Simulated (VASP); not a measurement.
A convergence study with VASP on BeTe (zinc blende): a few settings are varied, all else stays as given below, so the limit is that of these other settings.

```
CELL_PARAMETERS angstrom
      0.00000     2.81500     2.81500
      2.81500     0.00000     2.81500
      2.81500     2.81500     0.00000
ATOMIC_POSITIONS crystal
  Be 0.00000 0.00000 0.00000
  Te 0.25000 0.25000 0.25000
```

Computed with PBE GGA, VASP's PBE PAW potentials (set 64) (plane waves; VASP 6.6.1). The last row used: 550 eV cut-off, 15×15×15 Γ-centred mesh, second-order Methfessel-Paxton smearing of 0.40 eV, potentials Be Te.

Unless said otherwise, spin-orbit coupling is left out, though it shifts the bands of the heavy elements here. Gaps are read on the run's mesh, which can miss a band edge.

| setting | E (eV/atom) | pressure (GPa) | gap on the mesh (eV) | irreducible k-points |
|---|---|---|---|---|
| ISMEAR = -1, SIGMA = 0.01, 4×4×4 mesh | -3.7712 | 1.65 | 1.961 | 8 |
| ISMEAR = -1, SIGMA = 0.2, 4×4×4 mesh | … | 1.65 | … | 8 |
| ISMEAR = 0, SIGMA = 0.01, 4×4×4 mesh | -3.7712 | 1.65 | 1.961 | 8 |
| ISMEAR = 0, SIGMA = 0.2, 4×4×4 mesh | -3.7712 | 1.65 | 1.961 | 8 |
| ISMEAR = 1, SIGMA = 0.01, 4×4×4 mesh | -3.7711 | 1.65 | 1.961 | 8 |
| ISMEAR = 1, SIGMA = 0.2, 4×4×4 mesh | -3.7710 | 1.65 | 1.961 | 8 |
| ISMEAR = 2, SIGMA = 0.01, 4×4×4 mesh | -3.7712 | 1.65 | 1.961 | 8 |
| ISMEAR = 2, SIGMA = 0.2, 4×4×4 mesh | -3.7710 | 1.65 | 1.961 | 8 |
| ISMEAR = -1, SIGMA = 0.05, 9×9×9 mesh | -3.8108 | 1.20 | 2.004 | 35 |
| ISMEAR = -1, SIGMA = 0.2, 9×9×9 mesh | -3.8106 | 1.20 | 2.004 | 35 |
| ISMEAR = 0, SIGMA = 0.05, 9×9×9 mesh | -3.8108 | 1.20 | 2.004 | 35 |
| ISMEAR = 0, SIGMA = 0.2, 9×9×9 mesh | -3.8108 | 1.20 | 2.004 | 35 |
| ISMEAR = 1, SIGMA = 0.05, 9×9×9 mesh | -3.8108 | 1.20 | 2.004 | 35 |
| ISMEAR = 1, SIGMA = 0.2, 9×9×9 mesh | -3.8108 | 1.19 | 2.004 | 35 |
| ISMEAR = 2, SIGMA = 0.05, 9×9×9 mesh | -3.8108 | 1.20 | 2.004 | 35 |
| ISMEAR = 2, SIGMA = 0.2, 9×9×9 mesh | -3.8109 | 1.19 | 2.004 | 35 |
| ISMEAR = -1, SIGMA = 0.05, 15×15×15 mesh | -3.8109 | 1.20 | 1.983 | 120 |
| ISMEAR = -1, SIGMA = 0.4, 15×15×15 mesh | -3.8026 | 1.19 | 1.985 | 120 |
| ISMEAR = 0, SIGMA = 0.05, 15×15×15 mesh | -3.8109 | 1.20 | 1.983 | 120 |
| ISMEAR = 0, SIGMA = 0.4, 15×15×15 mesh | -3.8109 | 1.20 | 1.983 | 120 |
| ISMEAR = 1, SIGMA = 0.05, 15×15×15 mesh | -3.8109 | 1.20 | 1.983 | 120 |
| ISMEAR = 1, SIGMA = 0.4, 15×15×15 mesh | -3.8109 | 1.18 | 1.983 | 120 |
| ISMEAR = 2, SIGMA = 0.05, 15×15×15 mesh | -3.8109 | 1.20 | 1.983 | 120 |
| ISMEAR = 2, SIGMA = 0.4, 15×15×15 mesh | -3.8109 | 1.19 | 1.983 | 120 |

Fill in the missing entries.

- ISMEAR = -1, SIGMA = 0.2, 4×4×4 mesh, E (eV/atom): -3.7708
- ISMEAR = -1, SIGMA = 0.2, 4×4×4 mesh, gap on the mesh (eV): 1.962

Left out are rungs that failed or repeat a setting and relaxations that didn't move; long series are thinned to 24 rows.

The compound is BeTe in the zinc blende structure. The cell was not relaxed at this level.
